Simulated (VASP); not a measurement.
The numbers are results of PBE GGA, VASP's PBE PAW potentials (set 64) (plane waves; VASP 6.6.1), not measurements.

The input files of a VASP run:

### INCAR
```
SYSTEM = CsHgF3
PREC = Accurate
ENCUT = 520
EDIFF = 1E-6
NELM = 100
ALGO = VeryFast
LREAL = .FALSE.
LASPH = .TRUE.
ISMEAR = 0
SIGMA = 0.05
GGA = PE
LMAXMIX = 6
LWAVE = .FALSE.
LCHARG = .FALSE.
ISIF = 2
```

### POSCAR
```
CsHgF3
4.595450
  1.0000000000   0.0000000000   0.0000000000
  0.0000000000   1.0000000000   0.0000000000
  0.0000000000   0.0000000000   1.0000000000
Cs Hg F
1 1 3
Cartesian
  0.0000000000   0.0000000000   0.0000000000
  0.5000000000   0.5000000000   0.5000000000
  0.0000000000   0.5000000000   0.5000000000
  0.5000000000   0.0000000000   0.5000000000
  0.5000000000   0.5000000000   0.0000000000
```

### KPOINTS
```
Regular mesh
0
G
5 5 5
0 0 0
```

POTCAR, in this order: Cs_sv Hg F (PBE.64 set). Program: vasp_std.

Question: Estimate the energy per atom (σ→0), pressure.

Answer: 
```
Item                           Result
---------------------  --------------
energy per atom (σ→0)  -3.267 eV/atom
pressure                     2.82 GPa
```

**OSZICAR**
```
...
RMM:  14    -0.163890245052E+02    0.13711E+00   -0.29253E-01   783   0.397E+00    0.654E+00
RMM:  15    -0.163316641384E+02    0.57360E-01   -0.12648E-01   726   0.312E+00    0.208E-01
RMM:  16    -0.163329617354E+02   -0.12976E-02   -0.28632E-03   578   0.417E-01    0.141E-01
RMM:  17    -0.163333620027E+02   -0.40027E-03   -0.70784E-04   578   0.169E-01    0.369E-02
RMM:  18    -0.163333812711E+02   -0.19268E-04   -0.16655E-04   575   0.847E-02    0.199E-02
RMM:  19    -0.163333830724E+02   -0.18013E-05   -0.34857E-05   585   0.332E-02    0.109E-02
RMM:  20    -0.163333827992E+02    0.27329E-06   -0.87875E-06   512   0.160E-02
   1 F= -.16333383E+02 E0= -.16333383E+02  d E =-.307906E-12
```

The structure comes from a computed database's CsHgF3 entry (Pm-3m); how it stands against other phases isn't given here. The cell was not relaxed at this level. The run is one of a series of settings (ALGO = VeryFast against the base run), some of them coarse on purpose.
